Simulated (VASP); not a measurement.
Given:

```
CdCl2
1.0
    1.88241     1.08681     5.61530
   -1.88241     1.08681     5.61530
    0.00000    -2.17362     5.61530
Cd Cl
1 2
Direct
  0.00000   0.00000   0.00000
  0.75117   0.75117   0.75117
  0.24883   0.24883   0.24883
```

Calculation: LDA (Ceperley-Alder, Perdew-Zunger), VASP's LDA PAW potentials (set 64) (plane waves; VASP 6.6.1). Run with 400 eV cut-off, 8×8×8 Γ-centred mesh, tetrahedra with Blöchl corrections, potentials Cd Cl.

Problem. Tabulate the total density of states (states/eV per cell) against energy (eV; zero at the valence-band maximum or, without a gap, the Fermi level).

Solution. 
```
E (eV) | DOS (states/eV)
    -9.95 |  0.00
    -9.23 |  0.00
    -8.51 |  0.00
    -7.91 |  0.00
    -7.19 |  0.00
    -6.47 | ############################## 7.03
    -5.75 |  0.00
    -5.03 |  0.00
    -4.43 |  0.00
    -3.71 | ############# 3.16
    -2.99 | ######## 1.80
    -2.27 | ########## 2.33
    -1.55 | ############### 3.46
    -0.95 | ######## 1.94
    -0.23 | ############################ 6.64
     0.49 |  0.00
     1.21 |  0.00
     1.81 |  0.00
     2.53 |  0.00
     3.25 |  0.00
     3.97 | # 0.12
     4.69 | ####### 1.67
     5.29 | #### 0.83
     6.01 |  0.09
     6.73 | ##### 1.14
```
Each row gives the density of states at that one energy, not an average over the interval between rows. Narrow peaks, such as the one near -6.47 eV, can be higher between rows or missed, so electrons can't be counted by summing the rows.

Within 2 eV below the valence-band maximum the largest weight inside VASP's projection spheres is Cl p.

The structure comes from a computed database's CdCl2 entry (R-3m); how it stands against other phases isn't given here. It was relaxed first, which changed the volume by -12 %.
